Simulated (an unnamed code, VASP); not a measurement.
## Cross-check of Si5C3 between VASP and the unnamed code

One calculation is typed for both programs; each brings its own data sets. How far apart do they land? The cell is generated by rule, not measured, and may not be a known phase. The cell is taken from a series of runs on this material, whose earlier steps may have relaxed, scaled, displaced or heated it; both programs get it as it stands.

Method: plane waves, with VASP 6.6.1 beside it; LDA, in the unnamed code.

The structure was built from a prototype and need not be the compound's stable phase.

## 1. The starting structure

Symmetry: Cmm2, No. 35, orthorhombic system. The conventional cell has a = 5.783 Å, b = 6.623 Å, c = 5.042 Å, α = 90.00°, β = 90.00°, γ = 90.00°. Nearest to C lie 1 C at 1.56 Å and 3 Si at 1.90 to 1.94 Å. Nearest to C lie 2 C at 1.56 Å and 2 Si at 1.96 Å. Nearest to Si lie 1 C at 1.96 Å and 3 Si at 2.25 to 2.34 Å. Nearest to Si lie 2 C at 1.90 Å and 2 Si at 2.25 Å. Nearest to Si lie 2 C at 1.94 Å and 2 Si at 2.34 Å. Farther neighbours are not listed.

As a file:

```cif
data_structure
_symmetry_space_group_name_H-M 'P 1'
_symmetry_Int_Tables_number 1
_cell_length_a 4.3962
_cell_length_b 4.3962
_cell_length_c 5.0424
_cell_angle_alpha 90.000
_cell_angle_beta 90.000
_cell_angle_gamma 97.747
_cell_volume 96.56
loop_
_atom_site_label
_atom_site_type_symbol
_atom_site_fract_x
_atom_site_fract_y
_atom_site_fract_z
_atom_site_occupancy
C1 C 0.02447 0.02447 0.01784 1
C2 C 0.47553 0.47553 0.01784 1
C3 C 0.25000 0.25000 0.18607 1
Si4 Si 0.46149 0.03851 0.45765 1
Si5 Si 0.03851 0.46149 0.45765 1
Si6 Si 0.75000 0.75000 0.22333 1
Si7 Si 0.75000 0.25000 0.81981 1
Si8 Si 0.25000 0.75000 0.81981 1
```

## 2. VASP: zone-centre phonons, LDA

Second derivatives magnify differences that forces hide, and they need a tight electronic threshold.

Lines of VASP's logs that name or quote its potential files are left out.

The input, INCAR:

```
SYSTEM = Si5C3
PREC = Accurate
ENCUT = 600
EDIFF = 1E-08
NELM = 120
ISMEAR = 0
SIGMA = 0.02
LREAL = .FALSE.
ALGO = Normal
GGA = CA
NBANDS = 24
LORBIT = 11
LWAVE = .FALSE.
LCHARG = .FALSE.
ISIF = 2
IBRION = 8
LASPH = .TRUE.
GGA_COMPAT = .FALSE.
KPAR = 2
```

The input, POSCAR:

```
Si5C3
1.0
    4.3861529388     -0.2969774241      0.0000000000
   -0.2969774241      4.3861529388      0.0000000000
    0.0000000000      0.0000000000      5.0423759187
C Si
3 5
Direct
    0.0244697649      0.0244697649      0.0178436455
    0.4755302351      0.4755302351      0.0178436455
    0.2500000000      0.2500000000      0.1860673486
    0.4614928307      0.0385071693      0.4576473551
    0.0385071693      0.4614928307      0.4576473551
    0.7500000000      0.7500000000      0.2233317763
    0.7500000000      0.2500000000      0.8198094369
    0.2500000000      0.7500000000      0.8198094369
```

The input, KPOINTS:

```
Automatic mesh
0
Gamma
6 6 6
0 0 0
```

PAW data sets: C and Si (LDA family, release 64).

Run with:

```bash
> mpirun -np 2 vasp_std
```

Numbers of over 12 decimals in the logs are rounded to 6 here.

What it wrote:

```text
[banner, memory and clock lines left out]
running    2 mpi-ranks, on    1 nodes
 distrk:  each k-point on    1 cores,    2 groups
 distr:  one band on    1 cores,    1 groups

 POSCAR found type information on POSCAR C Si
 POSCAR found :  2 types and       8 ions
 LDA part: xc-table for (Slater(with rela. corr.)+CA(PZ))
 , standard interpolation
 POSCAR, INCAR and KPOINTS ok, starting setup
 FFT: planning ... GRIDC
 FFT: planning ... GRID_SOFT
 FFT: planning ... GRID
 WAVECAR not read
 entering main loop
       N       E                     dE             d eps       ncg     rms          rms(c)
DAV:   1     0.809175105556E+02    0.80918E+02   -0.14984E+04  2496   0.131E+03
DAV:   2    -0.523746661423E+02   -0.13329E+03   -0.12382E+03  3224   0.198E+02
DAV:   3    -0.604065865827E+02   -0.80319E+01   -0.78418E+01  3304   0.469E+01
DAV:   4    -0.605593749349E+02   -0.15279E+00   -0.15257E+00  3112   0.734E+00
DAV:   5    -0.605631763520E+02   -0.38014E-02   -0.37997E-02  3472   0.106E+00    0.137E+01
DAV:   6    -0.567723088233E+02    0.37909E+01   -0.10731E+01  3024   0.190E+01    0.757E+00
DAV:   7    -0.566866664024E+02    0.85642E-01   -0.25473E+00  3040   0.870E+00    0.339E+00
DAV:   8    -0.566154935909E+02    0.71173E-01   -0.19135E-01  3152   0.238E+00    0.121E+00
DAV:   9    -0.566051347608E+02    0.10359E-01   -0.31564E-02  3192   0.110E+00    0.246E-01
DAV:  10    -0.566050803761E+02    0.54385E-04   -0.26597E-03  3192   0.290E-01    0.108E-01
DAV:  11    -0.566050539699E+02    0.26406E-04   -0.27074E-04  3184   0.857E-02    0.336E-02
DAV:  12    -0.566050458463E+02    0.81235E-05   -0.60640E-05  3264   0.423E-02    0.194E-02
DAV:  13    -0.566050446908E+02    0.11555E-05   -0.69046E-06  3112   0.170E-02    0.438E-03
DAV:  14    -0.566050446694E+02    0.21395E-07   -0.11448E-06  3280   0.556E-03    0.237E-03
DAV:  15    -0.566050446638E+02    0.56143E-08   -0.57248E-08  3168   0.145E-03
   1 F= -.56605045E+02 E0= -.56604290E+02  d E =-.150942E-02
 Linear response reoptimize wavefunctions to high precision
DAV:   1    -0.566050446625E+02    0.12333E-08   -0.10987E-08  3224   0.534E-04
DAV:   2    -0.566050446625E+02    0.10914E-10   -0.63371E-10  2048   0.162E-04
 Linear response DOF=          11
 Linear response progress:
  Degree of freedom:   1/ 11
       N       E                     dE             d eps       ncg     rms          rms(c)
RMM:   1    -0.131452158274E+00   -0.13145E+00    0.10321E-01 12794   0.193E+00
RMM:   2    -0.124189845408E+00    0.72623E-02   -0.84069E-03  8483   0.492E-01    0.204E-01
RMM:   3    -0.124119257123E+00    0.70588E-04   -0.20971E-03  9086   0.188E-01    0.104E-01
RMM:   4    -0.124680431639E+00   -0.56117E-03   -0.53810E-04  9091   0.967E-02    0.341E-02
RMM:   5    -0.124826375983E+00   -0.14594E-03   -0.21722E-05  9343   0.225E-02    0.123E-02
RMM:   6    -0.124839456621E+00   -0.13081E-04   -0.17246E-06  9426   0.490E-03    0.316E-03
RMM:   7    -0.124836473714E+00    0.29829E-05   -0.15038E-07  9641   0.162E-03    0.718E-04
RMM:   8    -0.124834029233E+00    0.24445E-05    0.21749E-08  9765   0.487E-04    0.203E-04
RMM:   9    -0.124833995268E+00    0.33965E-07    0.23542E-08  9896   0.141E-04    0.487E-05
RMM:  10    -0.124833953811E+00    0.41457E-07    0.15568E-08 10032   0.518E-05    0.148E-05
RMM:  11    -0.124834010992E+00   -0.57181E-07   -0.52218E-09 10140   0.319E-05    0.333E-06
RMM:  12    -0.124834001655E+00    0.93371E-08    0.16696E-08 10354   0.237E-05    0.994E-07
 first order change of Fermi-energy  -0.21610E+00
 force on displaced ion       1 direction 1 : -19.617  -3.737   0.307
 Linear response progress:
  Degree of freedom:   2/ 11
       N       E                     dE             d eps       ncg     rms          rms(c)
RMM:   1    -0.132368705933E+00   -0.13237E+00    0.79348E-02  7383   0.189E+00
RMM:   2    -0.124990099263E+00    0.73786E-02   -0.73153E-03  5150   0.456E-01    0.188E-01
RMM:   3    -0.125073683480E+00   -0.83584E-04   -0.14241E-03  5428   0.160E-01    0.962E-02
RMM:   4    -0.125655636791E+00   -0.58195E-03   -0.48398E-04  5363   0.923E-02    0.278E-02
RMM:   5    -0.125756559488E+00   -0.10092E-03   -0.15379E-05  5611   0.195E-02    0.104E-02
RMM:   6    -0.125761024644E+00   -0.44652E-05   -0.79721E-07  5648   0.439E-03    0.241E-03
RMM:   7    -0.125757479752E+00    0.35449E-05   -0.35550E-08  5824   0.128E-03    0.594E-04
RMM:   8    -0.125755870758E+00    0.16090E-05   -0.44347E-08  5893   0.437E-04    0.159E-04
RMM:   9    -0.125755584570E+00    0.28619E-06    0.81761E-10  5990   0.138E-04    0.466E-05
RMM:  10    -0.125755630955E+00   -0.46384E-07    0.33382E-08  6066   0.490E-05    0.171E-05
RMM:  11    -0.125755664526E+00   -0.33572E-07    0.61248E-09  6121   0.305E-05    0.310E-06
RMM:  12    -0.125755662950E+00    0.15760E-08    0.81877E-09  6279   0.211E-05    0.124E-06
 first order change of Fermi-energy  -0.14101E+00
 force on displaced ion       1 direction 3 :   0.304   0.304 -18.244
 Linear response progress:
[...]
RMM:   4    -0.121945065028E+00   -0.48475E-03   -0.34152E-04  4061   0.833E-02    0.329E-02
RMM:   5    -0.122081155600E+00   -0.13609E-03   -0.19784E-05  4257   0.217E-02    0.108E-02
RMM:   6    -0.122074813342E+00    0.63423E-05   -0.14952E-06  4311   0.535E-03    0.286E-03
[...]
force on displaced ion       4 direction 3 :   0.108  -0.108 -15.947
 Linear response progress:
  Degree of freedom:   7/ 11
       N       E                     dE             d eps       ncg     rms          rms(c)
RMM:   1    -0.279404407828E-01   -0.27940E-01    0.24012E-02 15420   0.100E+00
RMM:   2    -0.226581791792E-01    0.52823E-02   -0.29470E-03  8610   0.306E-01    0.150E-01
RMM:   3    -0.224728624109E-01    0.18532E-03   -0.78566E-04  8922   0.109E-01    0.752E-02
RMM:   4    -0.225366588220E-01   -0.63796E-04   -0.90959E-05  9313   0.389E-02    0.316E-02
RMM:   5    -0.225870079594E-01   -0.50349E-04   -0.10034E-05  9357   0.137E-02    0.762E-03
RMM:   6    -0.225864201851E-01    0.58777E-06   -0.86958E-07  9371   0.470E-03    0.174E-03
RMM:   7    -0.225848346336E-01    0.15856E-05   -0.17396E-07  9598   0.131E-03    0.707E-04
RMM:   8    -0.225859929199E-01   -0.11583E-05    0.10026E-08  9579   0.440E-04    0.104E-04
RMM:   9    -0.225859190955E-01    0.73824E-07    0.13781E-07  9986   0.939E-05    0.316E-05
RMM:  10    -0.225859284876E-01   -0.93921E-08    0.17882E-08  9905   0.431E-05    0.104E-05
 first order change of Fermi-energy  -0.76375E-04
 force on displaced ion       6 direction 1 : -20.656  -0.223   0.002
 Linear response progress:
  Degree of freedom:   8/ 11
       N       E                     dE             d eps       ncg     rms          rms(c)
RMM:   1    -0.284497651570E-01   -0.28450E-01    0.43494E-03  6895   0.922E-01
RMM:   2    -0.230172282250E-01    0.54325E-02   -0.23187E-03  4038   0.269E-01    0.131E-01
RMM:   3    -0.228764134601E-01    0.14081E-03   -0.45490E-04  4118   0.841E-02    0.705E-02
RMM:   4    -0.229032850445E-01   -0.26872E-04   -0.57152E-05  4247   0.325E-02    0.304E-02
RMM:   5    -0.229377276483E-01   -0.34443E-04   -0.87206E-06  4279   0.131E-02    0.635E-03
RMM:   6    -0.229348612271E-01    0.28664E-05   -0.50683E-07  4341   0.344E-03    0.219E-03
RMM:   7    -0.229316730555E-01    0.31882E-05   -0.90443E-08  4424   0.129E-03    0.714E-04
RMM:   8    -0.229320688510E-01   -0.39580E-06    0.41131E-09  4402   0.365E-04    0.790E-05
RMM:   9    -0.229320545009E-01    0.14350E-07    0.50719E-08  4582   0.829E-05    0.314E-05
RMM:  10    -0.229320732139E-01   -0.18713E-07    0.10410E-08  4572   0.436E-05    0.901E-06
RMM:  11    -0.229320617434E-01    0.11471E-07    0.22617E-08  4621   0.221E-05    0.320E-06
RMM:  12    -0.229320635910E-01   -0.18476E-08    0.18245E-09  4617   0.131E-05    0.819E-07
 first order change of Fermi-energy  -0.62280E-01
 force on displaced ion       6 direction 3 :   0.000   0.000 -17.591
 Linear response progress:
  Degree of freedom:   9/ 11
       N       E                     dE             d eps       ncg     rms          rms(c)
RMM:   1    -0.272144429281E-01   -0.27214E-01    0.22180E-02 15476   0.100E+00
RMM:   2    -0.222371988667E-01    0.49772E-02   -0.31236E-03  8558   0.313E-01    0.145E-01
RMM:   3    -0.220816818161E-01    0.15552E-03   -0.89914E-04  8731   0.114E-01    0.676E-02
RMM:   4    -0.221345358027E-01   -0.52854E-04   -0.63952E-05  9165   0.351E-02    0.310E-02
RMM:   5    -0.221753731335E-01   -0.40837E-04   -0.94478E-06  9263   0.140E-02    0.633E-03
RMM:   6    -0.221779646123E-01   -0.25915E-05   -0.11093E-06  9390   0.396E-03    0.163E-03
RMM:   7    -0.221741133506E-01    0.38513E-05    0.18067E-07  9643   0.134E-03    0.563E-04
RMM:   8    -0.221753547261E-01   -0.12414E-05   -0.15254E-09  9637   0.386E-04    0.192E-04
RMM:   9    -0.221751556136E-01    0.19911E-06    0.31801E-08  9851   0.131E-04    0.238E-05
RMM:  10    -0.221751731857E-01   -0.17572E-07   -0.33667E-08 10148   0.466E-05    0.116E-05
RMM:  11    -0.221751700693E-01    0.31164E-08   -0.71974E-09 10082   0.201E-05    0.433E-06
 first order change of Fermi-energy   0.51625E-04
 force on displaced ion       7 direction 1 : -12.090   4.583   0.000
 Linear response progress:
  Degree of freedom:  10/ 11
       N       E                     dE             d eps       ncg     rms          rms(c)
RMM:   1    -0.256201495329E-01   -0.25620E-01    0.12220E-02 15414   0.919E-01
RMM:   2    -0.211631941483E-01    0.44570E-02   -0.25990E-03  8516   0.287E-01    0.137E-01
RMM:   3    -0.212723920344E-01   -0.10920E-03   -0.87457E-04  8764   0.110E-01    0.593E-02
RMM:   4    -0.213826054783E-01   -0.11021E-03   -0.65367E-05  9279   0.342E-02    0.273E-02
RMM:   5    -0.214131776883E-01   -0.30572E-04   -0.93559E-06  9282   0.130E-02    0.524E-03
RMM:   6    -0.214217485137E-01   -0.85708E-05   -0.82356E-07  9348   0.397E-03    0.151E-03
RMM:   7    -0.214133327707E-01    0.84157E-05   -0.27108E-08  9539   0.156E-03    0.472E-04
RMM:   8    -0.214153185483E-01   -0.19858E-05   -0.60320E-08  9643   0.441E-04    0.221E-04
RMM:   9    -0.214148369850E-01    0.48156E-06   -0.10136E-08  9836   0.156E-04    0.292E-05
RMM:  10    -0.214148826555E-01   -0.45670E-07   -0.41166E-08 10184   0.527E-05    0.123E-05
RMM:  11    -0.214148600283E-01    0.22627E-07   -0.21667E-08 10008   0.223E-05    0.509E-06
RMM:  12    -0.214148737513E-01   -0.13723E-07   -0.17390E-08 10233   0.156E-05    0.109E-06
RMM:  13    -0.214148742054E-01   -0.45409E-09   -0.76293E-09  9049   0.120E-05    0.305E-07
 first order change of Fermi-energy   0.26370E-05
 force on displaced ion       7 direction 2 :   4.565  -8.066  -0.002
 Linear response progress:
  Degree of freedom:  11/ 11
       N       E                     dE             d eps       ncg     rms          rms(c)
RMM:   1    -0.286594177900E-01   -0.28659E-01    0.76484E-03 10742   0.924E-01
RMM:   2    -0.237418972483E-01    0.49175E-02   -0.23748E-03  6148   0.273E-01    0.136E-01
RMM:   3    -0.235632506739E-01    0.17865E-03   -0.83157E-04  6231   0.103E-01    0.664E-02
RMM:   4    -0.236203449978E-01   -0.57094E-04   -0.70452E-05  6566   0.350E-02    0.313E-02
RMM:   5    -0.236673151906E-01   -0.46970E-04   -0.10841E-05  6614   0.141E-02    0.788E-03
RMM:   6    -0.236699170197E-01   -0.26018E-05   -0.24311E-07  6725   0.368E-03    0.216E-03
RMM:   7    -0.236666132074E-01    0.33038E-05   -0.46502E-08  6875   0.130E-03    0.787E-04
RMM:   8    -0.236665617484E-01    0.51459E-07    0.11004E-08  6955   0.370E-04    0.173E-04
RMM:   9    -0.236667702092E-01   -0.20846E-06    0.46544E-08  7014   0.122E-04    0.371E-05
RMM:  10    -0.236667748208E-01   -0.46115E-08    0.23050E-08  7030   0.395E-05    0.109E-05
 first order change of Fermi-energy   0.21398E+00
 force on displaced ion       7 direction 3 :  -0.000   0.000 -14.919
 Linear response finished
```

[end of part 1 of 3]

[Lines on the potential files, build, host, timing and source positions are cut from VASP's logs without a mark.]

[Logs are printed without paths, hosts, clocks, repeated set-up lines and the standing remarks that a program may print on its own settings, such as how far it seeks lower states.]

[Hosts, paths, dates, database ids (printed as entryN), source tags and the programs' standing remarks are cut or masked in the printed files.]

[VASP runs that did not converge can be left out without a line of their own.]
